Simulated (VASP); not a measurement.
Calculation: PBE GGA, VASP's PBE PAW potentials (set 64) (plane waves; VASP).

A VASP calculation is set up with these files.

**KPOINTS**
```
Automatic mesh
0
Gamma
1 1 1
0 0 0
```

INCAR:
```
ALGO  =  Fast
EDIFF  =  1E-5
EDIFFG  =  -0.03
ENCUT  =  400
GGA  =  PE
IBRION  =  2
ISIF  =  2
ISMEAR  =  0
LASPH  =  T
LCHARG  =  F
LREAL  =  Auto
LWAVE  =  T
NELM  =  100
NELMIN  =  4
NSW  =  50
PREC  =  Normal
SIGMA  =  0.05
SYMPREC  =  1E-4
SYSTEM  =  C108Si108
```

File POSCAR:
```
C108Si108
1
   13.1374971534    -0.0000000000    -0.0000000000
   -0.0000000000    13.1374971534     0.0000000000
    0.0000000000     0.0000000000    13.1374971534
Si C
108 108
Direct
  0.6666670000   0.0000000000   0.0000000000
  0.8333330000   0.1666670000   0.0000000000
  0.8333330000   0.0000000000   0.1666670000
  0.3333330000   0.0000000000   0.0000000000
  0.5000000000   0.1666670000   0.0000000000
  0.6666670000   0.3333330000   0.0000000000
  0.8333330000   0.5000000000   0.0000000000
  0.5000000000   0.0000000000   0.1666670000
  0.6666670000   0.1666670000   0.1666670000
  0.8333330000   0.3333330000   0.1666670000
  0.6666670000   0.0000000000   0.3333330000
  0.8333330000   0.1666670000   0.3333330000
  0.8333330000   0.0000000000   0.5000000000
  0.0000000000   0.0000000000   0.0000000000
  0.1666670000   0.1666670000   0.0000000000
  0.3333330000   0.3333330000   0.0000000000
  0.5000000000   0.5000000000   0.0000000000
  0.6666670000   0.6666670000   0.0000000000
  0.8333330000   0.8333330000   0.0000000000
  0.1666670000   0.0000000000   0.1666670000
  0.3333330000   0.1666670000   0.1666670000
  0.5000000000   0.3333330000   0.1666670000
  0.6666670000   0.5000000000   0.1666670000
  0.8333330000   0.6666670000   0.1666670000
  0.3333330000   0.0000000000   0.3333330000
  0.5000000000   0.1666670000   0.3333330000
  0.6666670000   0.3333330000   0.3333330000
  0.8333330000   0.5000000000   0.3333330000
  0.5000000000   0.0000000000   0.5000000000
  0.6666670000   0.1666670000   0.5000000000
  0.8333330000   0.3333330000   0.5000000000
  0.6666670000   0.0000000000   0.6666670000
  0.8333330000   0.1666670000   0.6666670000
  0.8333330000   0.0000000000   0.8333330000
  0.0000000000   0.3333330000   0.0000000000
  0.1666670000   0.5000000000   0.0000000000
  0.3333330000   0.6666670000   0.0000000000
  0.5000000000   0.8333330000   0.0000000000
  0.0000000000   0.1666670000   0.1666670000
  0.1666670000   0.3333330000   0.1666670000
  0.3333330000   0.5000000000   0.1666670000
  0.5000000000   0.6666670000   0.1666670000
  0.6666670000   0.8333330000   0.1666670000
  0.0000000000   0.0000000000   0.3333330000
  0.1666670000   0.1666670000   0.3333330000
  0.3333330000   0.3333330000   0.3333330000
  0.5000000000   0.5000000000   0.3333330000
  0.6666670000   0.6666670000   0.3333330000
  0.8333330000   0.8333330000   0.3333330000
  0.1666670000   0.0000000000   0.5000000000
  0.3333330000   0.1666670000   0.5000000000
  0.5000000000   0.3333330000   0.5000000000
  0.6666670000   0.5000000000   0.5000000000
  0.8333330000   0.6666670000   0.5000000000
  0.3333330000   0.0000000000   0.6666670000
  0.5000000000   0.1666670000   0.6666670000
  0.6666670000   0.3333330000   0.6666670000
  0.8333330000   0.5000000000   0.6666670000
  0.5000000000   0.0000000000   0.8333330000
  0.6666670000   0.1666670000   0.8333330000
  0.8333330000   0.3333330000   0.8333330000
  0.0000000000   0.6666670000   0.0000000000
  0.1666670000   0.8333330000   0.0000000000
  0.0000000000   0.5000000000   0.1666670000
  0.1666670000   0.6666670000   0.1666670000
  0.3333330000   0.8333330000   0.1666670000
  0.0000000000   0.3333330000   0.3333330000
  0.1666670000   0.5000000000   0.3333330000
  0.3333330000   0.6666670000   0.3333330000
  0.5000000000   0.8333330000   0.3333330000
  0.0000000000   0.1666670000   0.5000000000
  0.1666670000   0.3333330000   0.5000000000
  0.3333330000   0.5000000000   0.5000000000
  0.5000000000   0.6666670000   0.5000000000
  0.6666670000   0.8333330000   0.5000000000
  0.0000000000   0.0000000000   0.6666670000
  0.1666670000   0.1666670000   0.6666670000
  0.3333330000   0.3333330000   0.6666670000
  0.5000000000   0.5000000000   0.6666670000
  0.6666670000   0.6666670000   0.6666670000
  0.8333330000   0.8333330000   0.6666670000
  0.1666670000   0.0000000000   0.8333330000
  0.3333330000   0.1666670000   0.8333330000
  0.5000000000   0.3333330000   0.8333330000
  0.6666670000   0.5000000000   0.8333330000
  0.8333330000   0.6666670000   0.8333330000
  0.0000000000   0.8333330000   0.1666670000
  0.0000000000   0.6666670000   0.3333330000
  0.1666670000   0.8333330000   0.3333330000
  0.0000000000   0.5000000000   0.5000000000
  0.1666670000   0.6666670000   0.5000000000
  0.3333330000   0.8333330000   0.5000000000
  0.0000000000   0.3333330000   0.6666670000
  0.1666670000   0.5000000000   0.6666670000
  0.3333330000   0.6666670000   0.6666670000
  0.5000000000   0.8333330000   0.6666670000
  0.0000000000   0.1666670000   0.8333330000
  0.1666670000   0.3333330000   0.8333330000
  0.3333330000   0.5000000000   0.8333330000
  0.5000000000   0.6666670000   0.8333330000
  0.6666670000   0.8333330000   0.8333330000
  0.0000000000   0.8333330000   0.5000000000
  0.0000000000   0.6666670000   0.6666670000
  0.1666670000   0.8333330000   0.6666670000
  0.0000000000   0.5000000000   0.8333330000
  0.1666670000   0.6666670000   0.8333330000
  0.3333330000   0.8333330000   0.8333330000
  0.0000000000   0.8333330000   0.8333330000
  0.7500000000   0.0833330000   0.0833330000
  0.9166670000   0.2500000000   0.0833330000
  0.9166670000   0.0833330000   0.2500000000
  0.4166670000   0.0833330000   0.0833330000
  0.5833330000   0.2500000000   0.0833330000
  0.7500000000   0.4166670000   0.0833330000
  0.9166670000   0.5833330000   0.0833330000
  0.5833330000   0.0833330000   0.2500000000
  0.7500000000   0.2500000000   0.2500000000
  0.9166670000   0.4166670000   0.2500000000
  0.7500000000   0.0833330000   0.4166670000
  0.9166670000   0.2500000000   0.4166670000
  0.9166670000   0.0833330000   0.5833330000
  0.0833330000   0.0833330000   0.0833330000
  0.2500000000   0.2500000000   0.0833330000
  0.4166670000   0.4166670000   0.0833330000
  0.5833330000   0.5833330000   0.0833330000
  0.7500000000   0.7500000000   0.0833330000
  0.9166670000   0.9166670000   0.0833330000
  0.2500000000   0.0833330000   0.2500000000
  0.4166670000   0.2500000000   0.2500000000
  0.5833330000   0.4166670000   0.2500000000
  0.7500000000   0.5833330000   0.2500000000
  0.9166670000   0.7500000000   0.2500000000
  0.4166670000   0.0833330000   0.4166670000
  0.5833330000   0.2500000000   0.4166670000
  0.7500000000   0.4166670000   0.4166670000
  0.9166670000   0.5833330000   0.4166670000
  0.5833330000   0.0833330000   0.5833330000
  0.7500000000   0.2500000000   0.5833330000
  0.9166670000   0.4166670000   0.5833330000
  0.7500000000   0.0833330000   0.7500000000
  0.9166670000   0.2500000000   0.7500000000
  0.9166670000   0.0833330000   0.9166670000
  0.0833330000   0.4166670000   0.0833330000
  0.2500000000   0.5833330000   0.0833330000
  0.4166670000   0.7500000000   0.0833330000
  0.5833330000   0.9166670000   0.0833330000
  0.0833330000   0.2500000000   0.2500000000
  0.2500000000   0.4166670000   0.2500000000
  0.4166670000   0.5833330000   0.2500000000
  0.5833330000   0.7500000000   0.2500000000
  0.7500000000   0.9166670000   0.2500000000
  0.0833330000   0.0833330000   0.4166670000
  0.2500000000   0.2500000000   0.4166670000
  0.4166670000   0.4166670000   0.4166670000
  0.5833330000   0.5833330000   0.4166670000
  0.7500000000   0.7500000000   0.4166670000
  0.9166670000   0.9166670000   0.4166670000
  0.2500000000   0.0833330000   0.5833330000
  0.4166670000   0.2500000000   0.5833330000
  0.5833330000   0.4166670000   0.5833330000
  0.7500000000   0.5833330000   0.5833330000
  0.9166670000   0.7500000000   0.5833330000
  0.4166670000   0.0833330000   0.7500000000
  0.5833330000   0.2500000000   0.7500000000
  0.7500000000   0.4166670000   0.7500000000
  0.9166670000   0.5833330000   0.7500000000
  0.5833330000   0.0833330000   0.9166670000
  0.7500000000   0.2500000000   0.9166670000
  0.9166670000   0.4166670000   0.9166670000
  0.0833330000   0.7500000000   0.0833330000
  0.2500000000   0.9166670000   0.0833330000
  0.0833330000   0.5833330000   0.2500000000
  0.2500000000   0.7500000000   0.2500000000
  0.4166670000   0.9166670000   0.2500000000
  0.0833330000   0.4166670000   0.4166670000
  0.2500000000   0.5833330000   0.4166670000
  0.4166670000   0.7500000000   0.4166670000
  0.5833330000   0.9166670000   0.4166670000
  0.0833330000   0.2500000000   0.5833330000
  0.2500000000   0.4166670000   0.5833330000
  0.4166670000   0.5833330000   0.5833330000
  0.5833330000   0.7500000000   0.5833330000
  0.7500000000   0.9166670000   0.5833330000
  0.0833330000   0.0833330000   0.7500000000
  0.2500000000   0.2500000000   0.7500000000
  0.4166670000   0.4166670000   0.7500000000
  0.5833330000   0.5833330000   0.7500000000
  0.7500000000   0.7500000000   0.7500000000
  0.9166670000   0.9166670000   0.7500000000
  0.2500000000   0.0833330000   0.9166670000
  0.4166670000   0.2500000000   0.9166670000
  0.5833330000   0.4166670000   0.9166670000
  0.7500000000   0.5833330000   0.9166670000
  0.9166670000   0.7500000000   0.9166670000
  0.0833330000   0.9166670000   0.2500000000
  0.0833330000   0.7500000000   0.4166670000
  0.2500000000   0.9166670000   0.4166670000
  0.0833330000   0.5833330000   0.5833330000
  0.2500000000   0.7500000000   0.5833330000
  0.4166670000   0.9166670000   0.5833330000
  0.0833330000   0.4166670000   0.7500000000
  0.2500000000   0.5833330000   0.7500000000
  0.4166670000   0.7500000000   0.7500000000
  0.5833330000   0.9166670000   0.7500000000
  0.0833330000   0.2500000000   0.9166670000
  0.2500000000   0.4166670000   0.9166670000
  0.4166670000   0.5833330000   0.9166670000
  0.5833330000   0.7500000000   0.9166670000
  0.7500000000   0.9166670000   0.9166670000
  0.0833330000   0.9166670000   0.5833330000
  0.0833330000   0.7500000000   0.7500000000
  0.2500000000   0.9166670000   0.7500000000
  0.0833330000   0.5833330000   0.9166670000
  0.2500000000   0.7500000000   0.9166670000
  0.4166670000   0.9166670000   0.9166670000
  0.0833330000   0.9166670000   0.9166670000
```

POTCAR, in this order: Si C (PBE.64 set). Program: vasp_gam.

Output of the run:

**OUTCAR**
```
 ion  position               nearest neighbor table
   1  0.667  0.000  0.000- 109 1.90 209 1.90 167 1.90 146 1.90   2 3.10   3 3.10  19 3.10  34 3.10
                            43 3.10  59 3.10  60 3.10 101 3.10   9 3.10   5 3.10   8 3.10  38 3.10
   2  0.833  0.167  0.000- 168 1.90 110 1.90 109 1.90 142 1.90   6 3.10  60 3.10  61 3.10   1 3.10
                             9 3.10  10 3.10  35 3.10  97 3.10   3 3.10  39 3.10  14 3.10  34 3.10
   3  0.833  0.000  0.167- 151 1.90 111 1.90 109 1.90 127 1.90  11 3.10  44 3.10  49 3.10   9 3.10
                             1 3.10  12 3.10  43 3.10  87 3.10  39 3.10   2 3.10  14 3.10  19 3.10
   4  0.333  0.000  0.000- 171 1.90 190 1.90 112 1.90 215 1.90  15 3.10  20 3.10  63 3.10  82 3.10
                            66 3.10   8 3.10  83 3.10 107 3.10  21 3.10  38 3.10  59 3.10   5 3.10
   5  0.500  0.167  0.000- 113 1.90 191 1.90 167 1.90 112 1.90   6 3.10  16 3.10  22 3.10  84 3.10
                            59 3.10  60 3.10  83 3.10   8 3.10   9 3.10   4 3.10  21 3.10   1 3.10
   6  0.667  0.333  0.000- 168 1.90 114 1.90 113 1.90 192 1.90   2 3.10  60 3.10  61 3.10   5 3.10
                             7 3.10   9 3.10  10 3.10  85 3.10  23 3.10  17 3.10  22 3.10  84 3.10
   7  0.833  0.500  0.000- 114 1.90 193 1.90 169 1.90 115 1.90   6 3.10  18 3.10  23 3.10  85 3.10
                            64 3.10  10 3.10  86 3.10 105 3.10  24 3.10  35 3.10  61 3.10  62 3.10
   8  0.500  0.000  0.167- 116 1.90 174 1.90 146 1.90 112 1.90  11 3.10  25 3.10  26 3.10  70 3.10
                            38 3.10  43 3.10  66 3.10   9 3.10   1 3.10  21 3.10   4 3.10   5 3.10
   9  0.667  0.167  0.167- 117 1.90 113 1.90 116 1.90 109 1.90  12 3.10  27 3.10  10 3.10  26 3.10
                             6 3.10   2 3.10  11 3.10   3 3.10  22 3.10   1 3.10   8 3.10   5 3.10
  10  0.833  0.333  0.167- 117 1.90 114 1.90 110 1.90 118 1.90  12 3.10  27 3.10   9 3.10  39 3.10
                            67 3.10   6 3.10  23 3.10   2 3.10  28 3.10  64 3.10  35 3.10   7 3.10
  11  0.667  0.000  0.333- 151 1.90 119 1.90 116 1.90 178 1.90   3 3.10  43 3.10  49 3.10   8 3.10
                             9 3.10  12 3.10  13 3.10  75 3.10  30 3.10  26 3.10  29 3.10  70 3.10
  12  0.833  0.167  0.333- 117 1.90 111 1.90 119 1.90 120 1.90  10 3.10  27 3.10   9 3.10  39 3.10
                            67 3.10  11 3.10   3 3.10  30 3.10  31 3.10  13 3.10  71 3.10  44 3.10
...
```

OSZICAR:
```
       N       E                     dE             d eps       ncg     rms          rms(c)
DAV:   1     0.458576393572E+04    0.45858E+04   -0.38774E+05  1092   0.123E+03
DAV:   2    -0.132989301394E+04   -0.59157E+04   -0.56244E+04  1410   0.271E+02
DAV:   3    -0.180871897227E+04   -0.47883E+03   -0.47452E+03  1308   0.772E+01
DAV:   4    -0.182074616022E+04   -0.12027E+02   -0.11977E+02  1272   0.135E+01
DAV:   5    -0.182104900625E+04   -0.30285E+00   -0.30237E+00  1260   0.214E+00    0.896E+01
RMM:   6    -0.162426933764E+04    0.19678E+03   -0.58271E+02  1092   0.226E+01    0.420E+01
RMM:   7    -0.162962628319E+04   -0.53569E+01   -0.25344E+02  1092   0.159E+01    0.197E+01
RMM:   8    -0.162638738933E+04    0.32389E+01   -0.32022E+01  1092   0.641E+00    0.659E+00
RMM:   9    -0.162604981619E+04    0.33757E+00   -0.20638E+00  1092   0.232E+00    0.224E+00
RMM:  10    -0.162585857047E+04    0.19125E+00   -0.66897E-01  1104   0.861E-01    0.726E-01
RMM:  11    -0.162587855840E+04   -0.19988E-01   -0.14067E-01  1165   0.371E-01    0.358E-01
RMM:  12    -0.162588068358E+04   -0.21252E-02   -0.21679E-02  1095   0.176E-01    0.729E-02
RMM:  13    -0.162588142509E+04   -0.74151E-03   -0.92239E-03  1105   0.992E-02    0.129E-01
RMM:  14    -0.162588158663E+04   -0.16154E-03   -0.13455E-03  1125   0.444E-02    0.157E-01
RMM:  15    -0.162588181847E+04   -0.23184E-03   -0.84361E-04  1101   0.287E-02    0.200E-01
RMM:  16    -0.162588194501E+04   -0.12655E-03   -0.22548E-04  1088   0.165E-02    0.219E-01
RMM:  17    -0.162588178667E+04    0.15835E-03   -0.48530E-05   873   0.797E-03    0.190E-01
RMM:  18    -0.162588141774E+04    0.36892E-03   -0.10061E-03  1508   0.280E-02    0.825E-02
RMM:  19    -0.162588138959E+04    0.28151E-04   -0.53067E-05   991   0.791E-03    0.592E-02
RMM:  20    -0.162588137141E+04    0.18184E-04   -0.19089E-04  1181   0.127E-02    0.180E-02
RMM:  21    -0.162588137327E+04   -0.18616E-05   -0.79606E-06   651   0.405E-03
   1 F= -.16258814E+04 E0= -.16258814E+04  d E =-.162588E+04
```

File OUTCAR:
```
------------------------ aborting loop because EDIFF is reached ----------------------------------------
  FORCE on cell =-STRESS in cart. coord.  units (eV):
  Direction    XX          YY          ZZ          XY          YZ          ZX
  --------------------------------------------------------------------------------------
  Total      -15.6678718    -15.6678718    -15.6678718      0.0000000     -0.0000000      0.0000000
  in kB      -11.0708938    -11.0708938    -11.0708938      0.0000000     -0.0000000      0.0000000
  external PRESSURE =     -11.0708938 kB  Pullay stress =       0.0000000 kB
  volume of cell :     2267.45
      direct lattice vectors                 reciprocal lattice vectors
    13.137497153  0.000000000  0.000000000     0.076117999  0.000000000  0.000000000
     0.000000000 13.137497153  0.000000000     0.000000000  0.076117999  0.000000000
     0.000000000  0.000000000 13.137497153     0.000000000  0.000000000  0.076117999
  FREE ENERGIE OF THE ION-ELECTRON SYSTEM (eV)
  ---------------------------------------------------
  free  energy   TOTEN  =     -1625.8813732719 eV

  energy  without entropy=    -1625.8813732719  energy(sigma->0) =    -1625.88137327

 reached required accuracy - stopping structural energy minimisation
```
(Selected blocks of OUTCAR.)

At this cut-off the stress carries a Pulay error, which pulls relaxed volumes low. The supercell is sampled at Γ alone, which is coarse: total energies, pressure and levels can be off, energies of defects by several tenths of an eV.

The cell is a supercell, built from SiC (zinc blende).
